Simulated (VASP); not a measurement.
# RbSbO3 (Pm-3m) in VASP: notebook

RbSbO3 is run at these levels: PBEsol; tasks: single point.

Everything below comes from runs of VASP 6.6.1. Logs are shortened: lines on timing, memory, paths and dates and some standing lists are left out, and cuts for length are marked.

### 1 The cell of the first run

Symmetry: Pm-3m, No. 221, cubic system. Conventional cell: a = 4.031 Å, b = 4.031 Å, c = 4.031 Å, α = 90.00°, β = 90.00°, γ = 90.00°. Within 3.8 Å of Rb (site symmetry m-3m) lie 12 O at 2.85 Å and 8 Sb at 3.49 Å. Sb (site symmetry m-3m) has 6 O at 2.02 Å within 2.7 Å. O (site symmetry 4/mmm) has 2 Sb at 2.02 Å within 2.7 Å.

### 2 Single point, PBEsol

Input file INCAR:

```
SYSTEM = RbSbO3
PREC     = Accurate       ! precision mode
ENCUT    = 600            ! plane-wave cutoff, eV
EDIFF    = 1E-6           ! SCF threshold, eV
ISMEAR   = 1              ! smearing method
SIGMA    = 0.02           ! smearing width, eV
LREAL    = .FALSE.        ! projectors in reciprocal space
LASPH    = .TRUE.         ! aspherical terms in the spheres
NELM     = 120            ! most SCF steps
ALGO     = Normal         ! electronic algorithm
ISIF     = 2              ! what is computed and relaxed
LWAVE    = .FALSE.        ! write WAVECAR
LCHARG   = .FALSE.        ! write CHGCAR
GGA      = PS             ! functional
NBANDS   = 24             ! bands
GGA_COMPAT= .FALSE.
```

Input file KPOINTS:

```
Automatic mesh
0
G
  5 5 5
  0 0 0
```

Input file POSCAR:

```
RbSbO3
1.0
    4.0312210776      0.0000000000      0.0000000000
    0.0000000000      4.0312210776      0.0000000000
    0.0000000000      0.0000000000      4.0312210776
Rb Sb O
1 1 3
Direct
    0.0000000000      0.0000000000      0.0000000000
    0.5000000000      0.5000000000      0.5000000000
    0.5000000000      0.5000000000      0.0000000000
    0.0000000000      0.5000000000      0.5000000000
    0.5000000000      0.0000000000      0.5000000000
```

Potentials or basis: VASP PAW PBE potentials, release 64 (Rb_sv, Sb, O).

Started as:

```bash
$ cat potpaw_PBE.64/Rb_sv/POTCAR potpaw_PBE.64/Sb/POTCAR potpaw_PBE.64/O/POTCAR > POTCAR
$ mpirun -np 1 vasp_std > vasp.out
```

OUTCAR:

```text
SYSTEM = RbSbO3
   PREC = Accurate
   ENCUT = 600
   EDIFF = 1E-6
   ISMEAR = 1
   LREAL = .FALSE.
   LASPH = .TRUE.
   NELM = 120
   ISIF = 2
   GGA = PS

 ion  position               nearest neighbor table
   1  0.000  0.000  0.000-   3 2.85   4 2.85   5 2.85   4 2.85   5 2.85   3 2.85   4 2.85   4 2.85
                             3 2.85   5 2.85   5 2.85   3 2.85   2 3.49   2 3.49   2 3.49   2 3.49
   2  0.500  0.500  0.500-   3 2.02   4 2.02   5 2.02   3 2.02   5 2.02   4 2.02   1 3.49   1 3.49
                             1 3.49   1 3.49   1 3.49   1 3.49   1 3.49   1 3.49
   3  0.500  0.500  0.000-   2 2.02   2 2.02   1 2.85   1 2.85   1 2.85   1 2.85
   4  0.000  0.500  0.500-   2 2.02   2 2.02   1 2.85   1 2.85   1 2.85   1 2.85
   5  0.500  0.000  0.500-   2 2.02   2 2.02   1 2.85   1 2.85   1 2.85   1 2.85

  LATTYP: Found a simple cubic cell.
 ALAT       =     4.0312210776

  Lattice vectors:

 A1 = (   4.0312210776,   0.0000000000,   0.0000000000)
 A2 = (   0.0000000000,   4.0312210776,   0.0000000000)
 A3 = (   0.0000000000,   0.0000000000,   4.0312210776)

Analysis of symmetry for initial positions (statically):
=====================================================================
 Subroutine PRICEL returns:
 Original cell was already a primitive cell.

 Routine SETGRP: Setting up the symmetry group for a
 simple cubic supercell.

 Subroutine GETGRP returns: Found 48 space group operations
 (whereof 48 operations were pure point group operations)
 out of a pool of 48 trial point group operations.

The static configuration has the point symmetry O_h .

Analysis of symmetry for dynamics (positions and initial velocities):
=====================================================================
 Subroutine PRICEL returns:
 Original cell was already a primitive cell.

 Routine SETGRP: Setting up the symmetry group for a
 simple cubic supercell.

 Subroutine GETGRP returns: Found 48 space group operations
 (whereof 48 operations were pure point group operations)
 out of a pool of 48 trial point group operations.

The dynamic configuration has the point symmetry O_h .

 Subroutine INISYM returns: Found 48 space group operations
 (whereof 48 operations are pure point group operations),
 and found     1 'primitive' translations
[... 81 lines left out ...]
   LNONCOLLINEAR =      F non collinear calculations
   LSORBIT =      F    spin-orbit coupling
   LASPH  =      T    aspherical Exc in radial PAW
   ENCUT  =  600.0 eV  44.10 Ry    6.64 a.u.   8.05  8.05  8.05*2*pi/ulx,y,z
   NELM   =    120;   NELMIN=  2; NELMDL= -5     # of ELM steps
   EDIFF  = 0.1E-05   stopping-criterion for ELM
   LREAL  =      F    real-space projection
   EDIFFG = 0.1E-04   stopping-criterion for IOM
   NSW    =      0    number of steps for IOM
   IBRION =     -1    ionic relax: 0-MD 1-quasi-New 2-CG
   NFREE  =      0    steps in history (QN), initial steepest desc. (CG)
   ISIF   =      2    stress and relaxation
   ISYM   =      2    0-nonsym 1-usesym 2-fastsym
   POTIM  = 0.5000    time-step for ionic-motion
   TEBEG  =    0.0;   TEEND  =   0.0 temperature during run
   PSTRESS=    0.0 pullay stress
   NELECT =      32.0000    total number of electrons
   NUPDOWN=      -1.0000    fix difference up-down
   EMIN   =  10.00;   EMAX   =-10.00  energy-range for DOS
   EFERMI =   0.00;   METHOD = LEGACY
   ISMEAR =     1;   SIGMA  =   0.02  broadening in eV -4-tet -1-fermi 0-gaus
   EFERMI_NEDOS =   21; number of points for ismear=-14 and -15
   IALGO  =     38    algorithm
   IMIX   =      4    mixing-type and parameters
     AMIX     =   0.40;   BMIX     =  1.00
     AMIX_MAG =   1.60;   BMIX_MAG =  1.00
  volume/ion in A,a.u.               =      13.10        88.42
  Fermi-wavevector in a.u.,A,eV,Ry     =   1.289303  2.436429 22.616982  1.662301
  Thomas-Fermi vector in A             =   2.421204
   LORBIT       =      0    0 simple, 1 ext, 2 COOP (PROOUT), +10 PAW based schemes
   GGA     = PS    functional components
   LHFCALC =     F    Hartree Fock is set to
   AEXX    =    0.0000 exact exchange contribution
   IVDW    =     0    specifies the selected vdW correction
   LEPSILON=     F    determine dielectric tensor
   LRPA    =     F    only Hartree local field effects (RPA)
 non-spin polarized calculation
 Methfessel and Paxton  Order N= 1 SIGMA  =   0.02
  energy-cutoff  :      600.00
  volume of cell :       65.51
 maximum number of plane-waves:      2203
   NGX = 17   NGY = 17   NGZ = 17

 number of electron      32.0000013 magnetization

 Free energy of the ion-electron system (eV)
  ---------------------------------------------------
  ext. energy  EPLUGINS =         0.00000000
  ---------------------------------------------------
  free energy    TOTEN  =       -28.66051355 eV

  energy without entropy =      -28.66037934  energy(sigma->0) =      -28.66046882

 E-fermi :   3.7462     XC(G=0): -11.1365

 val. band max:        3.7360311700   @ k =   0.4000   0.4000   0.4000
 cond. band min:       4.1598115452   @ k =   0.2000   0.0000   0.0000
 fundamental gap:      0.4237803753
 Fermi energy:         3.7462108801

 k-point     1 :       0.0000    0.0000    0.0000
  band No.  band energies     occupation
      1     -19.6052      2.00000
      2     -14.8826      2.00000
      3     -12.1413      2.00000
      4     -12.1413      2.00000
      5      -4.2406      2.00000
      6      -4.2406      2.00000
[... 259 lines left out ...]
     23      15.8324      0.00000
     24      15.8324      0.00000

------------------------ aborting loop because EDIFF is reached ----------------------------------------

  FORCE on cell =-STRESS in cart. coord.  units (eV):
  Direction    XX          YY          ZZ          XY          YZ          ZX
  --------------------------------------------------------------------------------------
  -------------------------------------------------------------------------------------
  Total        0.0384430      0.0384430      0.0384430      0.0000000      0.0000000     -0.0000000
  in kB        0.9401941      0.9401941      0.9401941      0.0000000      0.0000000     -0.0000000
  external PRESSURE =       0.9401941 kB  Pullay stress =       0.0000000 kB

 VOLUME and BASIS-vectors are now :
 -----------------------------------------------------------------------------
  energy-cutoff  :      600.00
  volume of cell :       65.51
      direct lattice vectors                 reciprocal lattice vectors
     4.031221078  0.000000000  0.000000000     0.248063795  0.000000000  0.000000000
     0.000000000  4.031221078  0.000000000     0.000000000  0.248063795  0.000000000
     0.000000000  0.000000000  4.031221078     0.000000000  0.000000000  0.248063795

 POSITION                                       TOTAL-FORCE (eV/Angst)
 -----------------------------------------------------------------------------------
      0.00000      0.00000      0.00000         0.000000      0.000000      0.000000
      2.01561      2.01561      2.01561         0.000000      0.000000      0.000000
      2.01561      2.01561      0.00000         0.000000      0.000000      0.000000
      0.00000      2.01561      2.01561         0.000000      0.000000      0.000000
      2.01561      0.00000      2.01561         0.000000      0.000000      0.000000
 -----------------------------------------------------------------------------------
    total drift:                                0.000000     -0.000000     -0.000000

  FREE ENERGIE OF THE ION-ELECTRON SYSTEM (eV)
  ---------------------------------------------------
  free  energy   TOTEN  =       -28.6605135541 eV

  energy  without entropy=      -28.6603793380  energy(sigma->0) =      -28.66046882
```

OSZICAR:

```text
N       E                     dE             d eps       ncg     rms          rms(c)
DAV:   1     0.213667593584E+03    0.21367E+03   -0.17518E+04   480   0.142E+03
DAV:   2    -0.202860985657E+02   -0.23395E+03   -0.22360E+03   696   0.281E+02
DAV:   3    -0.331632359479E+02   -0.12877E+02   -0.12788E+02   624   0.707E+01
DAV:   4    -0.334712721510E+02   -0.30804E+00   -0.30794E+00   664   0.983E+00
DAV:   5    -0.334744516525E+02   -0.31795E-02   -0.31794E-02   632   0.865E-01    0.151E+01
DAV:   6    -0.288025479918E+02    0.46719E+01   -0.13480E+01   552   0.256E+01    0.872E+00
DAV:   7    -0.287378647211E+02    0.64683E-01   -0.10937E+00   568   0.608E+00    0.388E+00
DAV:   8    -0.286678044658E+02    0.70060E-01   -0.15143E-01   600   0.278E+00    0.104E+00
DAV:   9    -0.286605813891E+02    0.72231E-02   -0.17373E-02   576   0.857E-01    0.212E-01
DAV:  10    -0.286605133830E+02    0.68006E-04   -0.20071E-03   584   0.280E-01    0.648E-02
DAV:  11    -0.286605196619E+02   -0.62789E-05   -0.45665E-05   608   0.445E-02    0.369E-02
DAV:  12    -0.286605134678E+02    0.61942E-05   -0.12362E-05   600   0.245E-02    0.119E-02
DAV:  13    -0.286605135541E+02   -0.86327E-07   -0.16494E-06   464   0.753E-03
   1 F= -.28660514E+02 E0= -.28660469E+02  d E =-.134216E-03
```

It took 28 s on 1 thread of Intel Xeon 8259CL, shared host; peak memory 0.18 GiB.

Results:

- Free energy: -28.6605 eV
- Pressure: 0.1 GPa
- Band gap on the k mesh: zero (band 16 reaches 3.74 eV, above the bottom of band 17 at 3.13 eV)

Caveat: the PAW data sets were made with another functional, which shifts forces and pressure a little; spin-orbit coupling is left out, which moves the levels of the heavy elements.

### 3 Single point, PBEsol

Input file INCAR:

```
PREC = Accurate
ENCUT = 600
EDIFF = 1E-6
ISMEAR = 1
SIGMA = 0.02
LREAL = F
LASPH = T
NELM = 120
ALGO = Normal
ISIF = 2
LWAVE = F
LCHARG = T
GGA = PS
LELF = T
LVHAR = T
NBANDS = 24
GGA_COMPAT = F
```

Input file KPOINTS:

```
regular mesh
0
Gamma
  5 5 5
```

POSCAR is that of step 2.

Potentials or basis: VASP PAW PBE potentials, release 64 (Rb_sv, Sb, O).

Started as:

```bash
$ cat potpaw_PBE.64/Rb_sv/POTCAR potpaw_PBE.64/Sb/POTCAR potpaw_PBE.64/O/POTCAR > POTCAR
$ mpirun -np 1 vasp_std > vasp.out
```

OUTCAR:

```text
PREC = Accurate
   ENCUT = 600
   EDIFF = 1E-6
   ISMEAR = 1
   LREAL = F
   LASPH = T
   NELM = 120
   ISIF = 2
   GGA = PS

 ion  position               nearest neighbor table
   1  0.000  0.000  0.000-   3 2.85   4 2.85   5 2.85   4 2.85   5 2.85   3 2.85   4 2.85   4 2.85
                             3 2.85   5 2.85   5 2.85   3 2.85   2 3.49   2 3.49   2 3.49   2 3.49
   2  0.500  0.500  0.500-   3 2.02   4 2.02   5 2.02   3 2.02   5 2.02   4 2.02   1 3.49   1 3.49
                             1 3.49   1 3.49   1 3.49   1 3.49   1 3.49   1 3.49
   3  0.500  0.500  0.000-   2 2.02   2 2.02   1 2.85   1 2.85   1 2.85   1 2.85
   4  0.000  0.500  0.500-   2 2.02   2 2.02   1 2.85   1 2.85   1 2.85   1 2.85
   5  0.500  0.000  0.500-   2 2.02   2 2.02   1 2.85   1 2.85   1 2.85   1 2.85

  LATTYP: Found a simple cubic cell.
 ALAT       =     4.0312210776

  Lattice vectors:

 A1 = (   4.0312210776,   0.0000000000,   0.0000000000)
 A2 = (   0.0000000000,   4.0312210776,   0.0000000000)
 A3 = (   0.0000000000,   0.0000000000,   4.0312210776)

Analysis of symmetry for initial positions (statically):
=====================================================================
 Subroutine PRICEL returns:
 Original cell was already a primitive cell.

 Routine SETGRP: Setting up the symmetry group for a
 simple cubic supercell.

 Subroutine GETGRP returns: Found 48 space group operations
 (whereof 48 operations were pure point group operations)
 out of a pool of 48 trial point group operations.

The static configuration has the point symmetry O_h .

Analysis of symmetry for dynamics (positions and initial velocities):
=====================================================================
 Subroutine PRICEL returns:
 Original cell was already a primitive cell.

 Routine SETGRP: Setting up the symmetry group for a
 simple cubic supercell.

 Subroutine GETGRP returns: Found 48 space group operations
[... 112 lines left out ...]
   IMIX   =      4    mixing-type and parameters
     AMIX     =   0.40;   BMIX     =  1.00
     AMIX_MAG =   1.60;   BMIX_MAG =  1.00
  volume/ion in A,a.u.               =      13.10        88.42
  Fermi-wavevector in a.u.,A,eV,Ry     =   1.289303  2.436429 22.616982  1.662301
  Thomas-Fermi vector in A             =   2.421204
   LORBIT       =      0    0 simple, 1 ext, 2 COOP (PROOUT), +10 PAW based schemes
   GGA     = PS    functional components
   LHFCALC =     F    Hartree Fock is set to
   AEXX    =    0.0000 exact exchange contribution
   IVDW    =     0    specifies the selected vdW correction
   LEPSILON=     F    determine dielectric tensor
   LRPA    =     F    only Hartree local field effects (RPA)
 non-spin polarized calculation
 Methfessel and Paxton  Order N= 1 SIGMA  =   0.02
  energy-cutoff  :      600.00
  volume of cell :       65.51
 maximum number of plane-waves:      2203
   NGX = 17   NGY = 17   NGZ = 17

 number of electron      32.0000013 magnetization

 Free energy of the ion-electron system (eV)
  ---------------------------------------------------
  ext. energy  EPLUGINS =         0.00000000
  ---------------------------------------------------
  free energy    TOTEN  =       -28.66051355 eV

  energy without entropy =      -28.66037934  energy(sigma->0) =      -28.66046882

 E-fermi :   3.7462     XC(G=0): -11.1365

 val. band max:        3.7360311700   @ k =   0.4000   0.4000   0.4000
 cond. band min:       4.1598115452   @ k =   0.2000   0.0000   0.0000
 fundamental gap:      0.4237803753
 Fermi energy:         3.7462108801

 k-point     1 :       0.0000    0.0000    0.0000
  band No.  band energies     occupation
      1     -19.6052      2.00000
      2     -14.8826      2.00000
      3     -12.1413      2.00000
      4     -12.1413      2.00000
      5      -4.2406      2.00000
      6      -4.2406      2.00000
[... 259 lines left out ...]
     23      15.8324      0.00000
     24      15.8324      0.00000

------------------------ aborting loop because EDIFF is reached ----------------------------------------

  FORCE on cell =-STRESS in cart. coord.  units (eV):
  Direction    XX          YY          ZZ          XY          YZ          ZX
  --------------------------------------------------------------------------------------
  -------------------------------------------------------------------------------------
  Total        0.0384430      0.0384430      0.0384430      0.0000000      0.0000000     -0.0000000
  in kB        0.9401941      0.9401941      0.9401941      0.0000000      0.0000000     -0.0000000
  external PRESSURE =       0.9401941 kB  Pullay stress =       0.0000000 kB

 VOLUME and BASIS-vectors are now :
 -----------------------------------------------------------------------------
  energy-cutoff  :      600.00
  volume of cell :       65.51
      direct lattice vectors                 reciprocal lattice vectors
     4.031221078  0.000000000  0.000000000     0.248063795  0.000000000  0.000000000
     0.000000000  4.031221078  0.000000000     0.000000000  0.248063795  0.000000000
     0.000000000  0.000000000  4.031221078     0.000000000  0.000000000  0.248063795

 POSITION                                       TOTAL-FORCE (eV/Angst)
 -----------------------------------------------------------------------------------
      0.00000      0.00000      0.00000         0.000000      0.000000      0.000000
      2.01561      2.01561      2.01561         0.000000      0.000000      0.000000
      2.01561      2.01561      0.00000         0.000000      0.000000      0.000000
      0.00000      2.01561      2.01561         0.000000      0.000000      0.000000
      2.01561      0.00000      2.01561         0.000000      0.000000      0.000000
 -----------------------------------------------------------------------------------
    total drift:                                0.000000     -0.000000     -0.000000

  FREE ENERGIE OF THE ION-ELECTRON SYSTEM (eV)
  ---------------------------------------------------
  free  energy   TOTEN  =       -28.6605135541 eV

  energy  without entropy=      -28.6603793380  energy(sigma->0) =      -28.66046882
```

stdout:

```text
POSCAR found type information on POSCAR RbSbO
 POSCAR found :  3 types and       5 ions
 scaLAPACK will be used
 -----------------------------------------------------------------------------
|                                                                             |
|                                                                             |
|     You enforced a specific xc type in the INCAR file but a different       |
|     I HOPE YOU KNOW WHAT YOU ARE DOING!                                     |
|                                                                             |
 -----------------------------------------------------------------------------

 LDA part: xc-table for (Slater+PW92), standard interpolation
 POSCAR, INCAR and KPOINTS ok, starting setup
 FFT: planning ... GRIDC
 FFT: planning ... GRID_SOFT
 FFT: planning ... GRID
 WAVECAR not read
 entering main loop
```

It took 37 s on 1 thread of Intel Xeon 8259CL, shared host; peak memory 0.18 GiB.

Results:

```
Free energy            : -28.6605 eV
Pressure               : 0.1 GPa
Band gap on the k mesh : zero (band 16 reaches 3.74 eV, above the bottom of band 17 at 3.13 eV)
```

Levels at points of the mesh, in eV from the Fermi level:
```csv
k point,band 14,band 15,band 16,band 17,band 18,band 19
"(0.00, 0.00, 0.00)",-0.98,-0.62,-0.62,-0.62,7.86,7.86
```

Caveat: the PAW data sets were made with another functional, which shifts forces and pressure a little; spin-orbit coupling is left out, which moves the levels of the heavy elements.
